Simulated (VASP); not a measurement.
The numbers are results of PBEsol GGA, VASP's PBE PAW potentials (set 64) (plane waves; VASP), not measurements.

VASP ran on this input.

**INCAR**
```
# general
SYSTEM =ZrS2
PREC   =Accurate
ENCUT  =480
LREAL  =.False.
LASPH  =.True.

# electronic loop
EDIFF  =1E-7
NELM   =100
ALGO   =Normal
LMAXMIX=4

# smearing
ISMEAR =0
SIGMA  =0.05

# functional
GGA    =PS

# ions
ISIF   =2

# output
LWAVE  =.False.
LCHARG =.False.
```

File KPOINTS:
```
Automatic mesh
0
Gamma
6 6 4
0 0 0
```

POSCAR:
```
ZrS2
3.6296820
  0.4999999459  -0.8660253161   0.0000000000
  0.4999999459   0.8660253161   0.0000000000
  0.0000000000   0.0000000000   1.6049905254
Zr S
1 2
Direct
 -0.0318127223   0.0318127223   0.0000000000
  0.3333330000   0.6666670000   0.2494914822
  0.6666670000   0.3333330000   0.7505085178
```

POTCAR, in this order: Zr_sv S (PBE.64 set). Program: vasp_std.

What VASP printed:

File OUTCAR:
```
 ion  position               nearest neighbor table
   1  0.968  0.032  0.000-   3 2.39   2 2.47   2 2.47   3 2.64   3 2.64   2 2.72
   2  0.333  0.667  0.249-   1 2.47   1 2.47   1 2.72
   3  0.667  0.333  0.751-   1 2.39   1 2.64   1 2.64
  LATTYP: Found a hexagonal cell.
 ALAT       =     3.6296816263
 C/A-ratio  =     1.6049906906
 Subroutine PRICEL returns:
 Original cell was already a primitive cell.
 Subroutine GETGRP returns: Found  2 space group operations
The static configuration has the point symmetry C_1h.
The dynamic configuration has the point symmetry C_1h.
 Subroutine INISYM returns: Found  2 space group operations
 Subroutine IBZKPT returns following result:
 Found     47 irreducible k-points:

 Following reciprocal coordinates:
            Coordinates               Weight
  0.000000  0.000000  0.000000      1.000000
  0.166667  0.000000  0.000000      4.000000
 -0.166667  0.166667  0.000000      2.000000
  0.333333  0.000000  0.000000      4.000000
 -0.333333  0.333333  0.000000      2.000000
  0.500000  0.000000  0.000000      2.000000
  0.500000  0.500000  0.000000      1.000000
...
```

OSZICAR:
```
       N       E                     dE             d eps       ncg     rms          rms(c)
DAV:   1     0.156299826500E+03    0.15630E+03   -0.11352E+04  1504   0.129E+03
DAV:   2    -0.146744498880E+02   -0.17097E+03   -0.16888E+03  1976   0.312E+02
DAV:   3    -0.242149863073E+02   -0.95405E+01   -0.95283E+01  2768   0.652E+01
DAV:   4    -0.243451577671E+02   -0.13017E+00   -0.13015E+00  2008   0.790E+00
DAV:   5    -0.243491518330E+02   -0.39941E-02   -0.39940E-02  2480   0.101E+00    0.185E+01
DAV:   6    -0.225504922075E+02    0.17987E+01   -0.74523E+00  1800   0.157E+01    0.884E+00
DAV:   7    -0.224690517632E+02    0.81440E-01   -0.64586E-01  2288   0.484E+00    0.356E+00
DAV:   8    -0.224695977996E+02   -0.54604E-03   -0.72489E-02  2208   0.184E+00    0.817E-01
DAV:   9    -0.224691360532E+02    0.46175E-03   -0.86010E-03  1944   0.709E-01    0.421E-01
DAV:  10    -0.224693066963E+02   -0.17064E-03   -0.16592E-03  2376   0.325E-01    0.184E-01
DAV:  11    -0.224692624003E+02    0.44296E-04   -0.13681E-04  2016   0.897E-02    0.436E-02
DAV:  12    -0.224692774451E+02   -0.15045E-04   -0.44471E-05  1824   0.455E-02    0.227E-02
DAV:  13    -0.224692762475E+02    0.11976E-05   -0.34971E-06  2304   0.114E-02    0.959E-03
DAV:  14    -0.224692764275E+02   -0.17991E-06   -0.68603E-07  2160   0.491E-03    0.951E-04
DAV:  15    -0.224692764715E+02   -0.44072E-07   -0.13149E-07  1296   0.214E-03
   1 F= -.22469276E+02 E0= -.22469276E+02  d E =-.150820E-17
```

### OUTCAR
```
------------------------ aborting loop because EDIFF is reached ----------------------------------------
  FORCE on cell =-STRESS in cart. coord.  units (eV):
  Direction    XX          YY          ZZ          XY          YZ          ZX
  --------------------------------------------------------------------------------------
  Total        0.2533246      0.6728201      0.8282355      0.0000000     -0.6378140      0.0000000
  in kB        6.1063154     16.2181296     19.9643731      0.0000000    -15.3743189      0.0000000
  external PRESSURE =      14.0962727 kB  Pullay stress =       0.0000000 kB
  volume of cell :       66.47
      direct lattice vectors                 reciprocal lattice vectors
     1.814840804 -3.143396501  0.000000000     0.275506259 -0.159063612  0.000000000
     1.814840804  3.143396501  0.000000000     0.275506259  0.159063612  0.000000000
     0.000000000  0.000000000  5.825605220     0.000000000  0.000000000  0.171655985
 POSITION                                       TOTAL-FORCE (eV/Angst)
 -----------------------------------------------------------------------------------
      1.81484     -2.94340      0.00000         0.000000     -0.940479      0.129963
      1.81484      1.04780      1.45344         0.000000      0.258991      0.179345
      1.81484     -1.04780      4.37217         0.000000      0.681488     -0.309308
 -----------------------------------------------------------------------------------
    total drift:                                0.000000      0.000076      0.000012
  FREE ENERGIE OF THE ION-ELECTRON SYSTEM (eV)
  ---------------------------------------------------
  free  energy   TOTEN  =       -22.4692764715 eV

  energy  without entropy=      -22.4692764715  energy(sigma->0) =      -22.46927647
```
(Selected blocks of OUTCAR.)

Without a dispersion term in the relaxation, distances and binding between the weakly bound layers, chains or molecules are unreliable, and so is what depends on them.

The compound is ZrS2 in the 1T layered structure. This cell was strained or had an atom moved on purpose.
